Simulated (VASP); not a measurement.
VASP runs on BaO2 (space group I4/mmm) share one base input (PBEsol GGA, plane waves, VASP's PBE PAW potentials (set 64)) and change the settings named in each case.

POSCAR:
```
BaO2
6.8850940
 -0.2781892302   0.2781892302   0.5000000000
  0.2781892302  -0.2781892302   0.5000000000
  0.2781892302   0.2781892302  -0.5000000000
Ba O
1 2
direct
  0.0000000000   0.0000000000   0.0000000000
  0.3916600000   0.3916600000   0.0000000000
  0.6083400000   0.6083400000   0.0000000000
```

### INCAR
```
! general
SYSTEM  = BaO2
PREC    = Accurate
ENCUT   = 700   ! plane-wave cut-off (eV)
LREAL   = .FALSE.
LASPH   = .TRUE.

! electronic loop
EDIFF   = 1E-7
NELM    = 100
ALGO    = Normal   ! blocked Davidson
LMAXMIX = 4   ! l cut-off of mixed one-centre charges

! smearing
ISMEAR  = 0   ! Gaussian
SIGMA   = 0.05

! functional
GGA     = PS

! ions
ISIF    = 2

! output
LWAVE   = .FALSE.
LCHARG  = .FALSE.
```

File KPOINTS:
```
Automatic mesh
0
gamma
 7 7 7
```

POTCAR, in this order: Ba_sv O (PBE.64 set). Program: vasp_std.

```csv
change,electronic steps
base run,14
"LOPTICS = .TRUE., NBANDS = 12, NEDOS = 601",14
"LOPTICS = .TRUE., NBANDS = 13, NEDOS = 601",14
"LOPTICS = .TRUE., NBANDS = 15, NEDOS = 601",14
"LOPTICS = .TRUE., NBANDS = 19, NEDOS = 601",14
"LOPTICS = .TRUE., NBANDS = 27, NEDOS = 601",13
"LOPTICS = .TRUE., NBANDS = 43, NEDOS = 601",13
"LOPTICS = .TRUE., NBANDS = 75, NEDOS = 601",13
"LOPTICS = .TRUE., NBANDS = 139, NEDOS = 601",14
```

The structure comes from a computed database's BaO2 entry (I4/mmm); how it stands against other phases isn't given here. The cell was not relaxed at this level.
